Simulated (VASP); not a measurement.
# Gap, carriers and strain in GeW (Fm-3m), part 3 of 3

Wanted: where the band edges of GeW lie, how heavy the carriers are and how strain moves the gap. The cell is generated by rule, not measured, and may not be a known phase.

VASP 6.6.1, plane waves and PAW; the level of theory is named at each step.

So far. Step 3 (Bands on a dense mesh): At -29.1 GPa the cell is away from the equilibrium volume of this level: left free, it would shrink.

The structure was built from a prototype and need not be the compound's stable phase.

**7. Orbitals for bands with HSE06, ENCUT 417**

Against the failed run before it, this one has the cutoff, the threshold and the exact exchange changed.

This step: PBE; plane waves and PAW (W, Ge_d); invented cell (VASP 6.6.1).

File INCAR:

```
SYSTEM = GeW
PREC = Accurate
ENCUT = 417
EDIFF = 1E-05
NELM = 100
ISMEAR = 0
SIGMA = 0.02
LREAL = .FALSE.
ALGO = Normal
GGA = PE
NBANDS = 16
LORBIT = 11
LWAVE = .TRUE.
LCHARG = .FALSE.
KPAR = 4
```

File POSCAR:

```
GeW
1.0
    0.0000000000      2.7600000000      2.7600000000
    2.7600000000      0.0000000000      2.7600000000
    2.7600000000      2.7600000000      0.0000000000
W Ge
1 1
Direct
    0.0000000000      0.0000000000      0.0000000000
    0.5000000000      0.5000000000      0.5000000000
```

File KPOINTS:

```
Automatic mesh
0
Gamma
4 4 4
0 0 0
```

PAW data sets: W and Ge_d (LDA family, release 64).

On the command line:

```
> mpirun -np 4 vasp_std
```

The log of the run:

```text
[banner, memory and clock lines left out]
running    4 mpi-ranks, on    1 nodes
[...]
[... a notice as in an earlier step ...]

 LDA part: xc-table for (Slater+PW92), standard interpolation
 POSCAR, INCAR and KPOINTS ok, starting setup
[...]
entering main loop
       N       E                     dE             d eps       ncg     rms          rms(c)
DAV:   1     0.112945805576E+03    0.11295E+03   -0.90146E+03   272   0.232E+03
DAV:   2    -0.380468459065E+00   -0.11333E+03   -0.10941E+03   288   0.510E+02
DAV:   3    -0.158958709120E+02   -0.15515E+02   -0.15339E+02   280   0.109E+02
DAV:   4    -0.163376682782E+02   -0.44180E+00   -0.44158E+00   352   0.193E+01
[...]
DAV:   9    -0.150592695702E+02    0.64492E-03   -0.31664E-03   304   0.986E-01    0.897E-02
DAV:  10    -0.150592915062E+02   -0.21936E-04   -0.30115E-04   344   0.207E-01    0.230E-02
DAV:  11    -0.150592851893E+02    0.63169E-05   -0.47336E-05   288   0.104E-01
   1 F= -.15059285E+02 E0= -.15058250E+02  d E =-.206947E-02
 writing wavefunctions
```

Run time: 3.2 s. Hardware: 4 MPI ranks of AMD EPYC 7R43, shared host; peak memory 0.47 GiB; 9.2 s of CPU time.

OUTCAR, selected parts (step 7):

```text
  Total       -6.1156421     -6.1156421     -6.1156421      0.0000000      0.0000000      0.0000000
  in kB     -233.0211839   -233.0211839   -233.0211839      0.0000000      0.0000000      0.0000000
  external PRESSURE =    -233.0211839 kB  Pullay stress =       0.0000000 kB

 POSITION                                       TOTAL-FORCE (eV/Angst)
 -----------------------------------------------------------------------------------
      0.00000      0.00000      0.00000        -0.000000      0.000000     -0.000000
      2.76000      2.76000      2.76000         0.000000     -0.000000      0.000000
 -----------------------------------------------------------------------------------
    total drift:                                0.000000      0.000000      0.000000

  FREE ENERGIE OF THE ION-ELECTRON SYSTEM (eV)
  ---------------------------------------------------
  free  energy   TOTEN  =       -15.0592851893 eV

  energy  without entropy=      -15.0572157220  energy(sigma->0) =      -15.05825046

[... 1 part as in an earlier step ...]

[... 2 further parts left out ...]
[key lines of the parts left out:]
E-fermi :   5.1401
```

The run ends at a pressure of -23.30 GPa.

**8. Bands with HSE06, ENCUT 417**

This step: HSE06; plane waves and PAW (W, Ge_d); invented cell (VASP 6.6.1).

File INCAR:

```
SYSTEM = GeW
PREC = Accurate
ENCUT = 417
EDIFF = 1E-06
NELM = 100
ISMEAR = 0
SIGMA = 0.02
LREAL = .FALSE.
ALGO = Normal
LHFCALC = .TRUE.
AEXX = 0.25
GGA = PE
HFSCREEN = 0.2
LASPH = .TRUE.
NBANDS = 16
PRECFOCK = Fast
LORBIT = 11
LWAVE = .FALSE.
LCHARG = .FALSE.
KPAR = 4
ISIF = 2
```

POSCAR is that of step 7.

KPOINTS is that of step 7.

File KPOINTS_OPT:

```
Line mode
8
Line-mode
Reciprocal
  0.00000000   0.00000000   0.00000000 GAMMA
  0.50000000   0.00000000   0.50000000 X

  0.50000000   0.00000000   0.50000000 X
  0.50000000   0.25000000   0.75000000 W

  0.50000000   0.25000000   0.75000000 W
  0.37500000   0.37500000   0.75000000 K

  0.37500000   0.37500000   0.75000000 K
  0.00000000   0.00000000   0.00000000 GAMMA

  0.00000000   0.00000000   0.00000000 GAMMA
  0.50000000   0.50000000   0.50000000 L

  0.50000000   0.50000000   0.50000000 L
  0.62500000   0.25000000   0.62500000 U

  0.62500000   0.25000000   0.62500000 U
  0.50000000   0.25000000   0.75000000 W

  0.50000000   0.25000000   0.75000000 W
  0.50000000   0.50000000   0.50000000 L

  0.50000000   0.50000000   0.50000000 L
  0.37500000   0.37500000   0.75000000 K

  0.62500000   0.25000000   0.62500000 U
  0.50000000   0.00000000   0.50000000 X
```

The WAVECAR or CHGCAR of an earlier step is read.

On the command line:

```
> mpirun -np 4 vasp_std
```

The log of the run:

```text
[... set-up lines as in an earlier step ...]
 entering main loop
       N       E                     dE             d eps       ncg     rms          rms(c)
DAV:   1    -0.175351609936E+02   -0.17535E+02   -0.98809E-01   312   0.148E+01    0.361E+00
DAV:   2    -0.175252421692E+02    0.99188E-02   -0.40670E-02   352   0.246E+00    0.199E+00
DAV:   3    -0.175246593647E+02    0.58280E-03   -0.89512E-03   328   0.986E-01    0.114E+00
DAV:   4    -0.175240144799E+02    0.64488E-03   -0.46944E-04   264   0.213E-01    0.703E-01
[...]
DAV:   8    -0.175237625341E+02    0.37408E-05   -0.42373E-06   280   0.173E-02    0.822E-02
DAV:   9    -0.175237612603E+02    0.12738E-05   -0.66635E-07   160   0.669E-03    0.486E-02
DAV:  10    -0.175237610283E+02    0.23198E-06   -0.32148E-07   152   0.430E-03
   1 F= -.17523761E+02 E0= -.17522726E+02  d E =-.206938E-02
 Start KPOINTS_OPT (optional k-point list driver)
k-point batch [1-8\80]
       N       E                     dE             ncg
DAV:   1    -0.629703848184E+03   -0.29863E+04      272
DAV:   2    -0.157777157164E+04   -0.94807E+03      296
DAV:   3    -0.167958804654E+04   -0.10182E+03      288
DAV:   4    -0.168275114140E+04   -0.31631E+01      344
DAV:   5    -0.168280330402E+04   -0.52163E-01      328
DAV:   6    -0.168280456473E+04   -0.12607E-02      320
DAV:   7    -0.168280460838E+04   -0.43651E-04      320
DAV:   8    -0.168280461013E+04   -0.17484E-05      288
DAV:   9    -0.168280461022E+04   -0.94644E-07      224
k-point batch [9-16\80]
 -----------------------------------------------------------------------------
|                     _     ____    _    _    _____     _                     |
|                    | |   |  _ \  | |  | |  / ____|   | |                    |
|                    | |   | |_) | | |  | | | |  __    | |                    |
|                    |_|   |  _ <  | |  | | | | |_ |   |_|                    |
|                     _    | |_) | | |__| | | |__| |    _                     |
|                    (_)   |____/   \____/   \_____|   (_)                    |
|                                                                             |
|                                                                             |
|     internal error in CHECK_GEN_LAYOUT: G-vectors changed at ik:10 old:     |
|     792 new: 791                                                            |
|                                                                             |
|     If you are not a developer, you should not encounter this problem.      |
|     Please submit a bug report.                                             |
|                                                                             |
 -----------------------------------------------------------------------------

 -----------------------------------------------------------------------------
[...]
|                    |_|   |  _ <  | |  | | | | |_ |   |_|                    |
|                     _    | |_) | | |__| | | |__| |    _                     |
|                    (_)   |____/   \____/   \_____|   (_)                    |
|                                                                             |
|                                                                             |
|     internal error in CHECK_GEN_LAYOUT: G-vectors changed at ik:10 old:     |
|     792 new: 791                                                            |
|                                                                             |
|     If you are not a developer, you should not encounter this problem.      |
|     Please submit a bug report.                                             |
|                                                                             |
 -----------------------------------------------------------------------------

 -----------------------------------------------------------------------------
|                     _     ____    _    _    _____     _                     |
|                    | |   |  _ \  | |  | |  / ____|   | |                    |
|                    | |   | |_) | | |  | | | |  __    | |                    |
|                    |_|   |  _ <  | |  | | | | |_ |   |_|                    |
|                     _    | |_) | | |__| | | |__| |    _                     |
|                    (_)   |____/   \____/   \_____|   (_)                    |
|                                                                             |
|                                                                             |
|     internal error in CHECK_GEN_LAYOUT: G-vectors changed at ik:10 old:     |
|     792 new: 791                                                            |
|                                                                             |
|     If you are not a developer, you should not encounter this problem.      |
|     Please submit a bug report.                                             |
|                                                                             |
 -----------------------------------------------------------------------------

 -----------------------------------------------------------------------------
|                     _     ____    _    _    _____     _                     |
|                    | |   |  _ \  | |  | |  / ____|   | |                    |
|                    | |   | |_) | | |  | | | |  __    | |                    |
|                    |_|   |  _ <  | |  | | | | |_ |   |_|                    |
|                     _    | |_) | | |__| | | |__| |    _                     |
|                    (_)   |____/   \____/   \_____|   (_)                    |
|                                                                             |
|                                                                             |
|     internal error in CHECK_GEN_LAYOUT: G-vectors changed at ik:10 old:     |
|     792 new: 791                                                            |
|                                                                             |
|     If you are not a developer, you should not encounter this problem.      |
|     Please submit a bug report.                                             |
|                                                                             |
 -----------------------------------------------------------------------------

1
1
1
1
```

The job ended after 80 s (4 MPI ranks).

The run ended with an error.

VASP's message: “internal error in CHECK_GEN_LAYOUT: G-vectors changed at ik:10 old: 792 new: 791”. No number of this run is used.

**9. Outcome**

```
gap, LDA                     : none
gap with spin-orbit coupling : none
```

**Reading.** At this level the bands overlap or touch. Masses were not obtained, since there is no gap at this level. The strain response was not obtained, since there is no gap at this level.

[Lines on the potential files, build, host, timing and source positions are cut from VASP's logs without a mark.]

[Logs are printed without paths, hosts, clocks, repeated set-up lines and the standing remarks that a program may print on its own settings, such as how far it seeks lower states.]

[Hosts, paths, dates, database ids (printed as entryN), source tags and the programs' standing remarks are cut or masked in the printed files.]

[In band tables of VASP the shares of atoms and orbitals are scaled to a sum of 1 inside the atoms' spheres.]
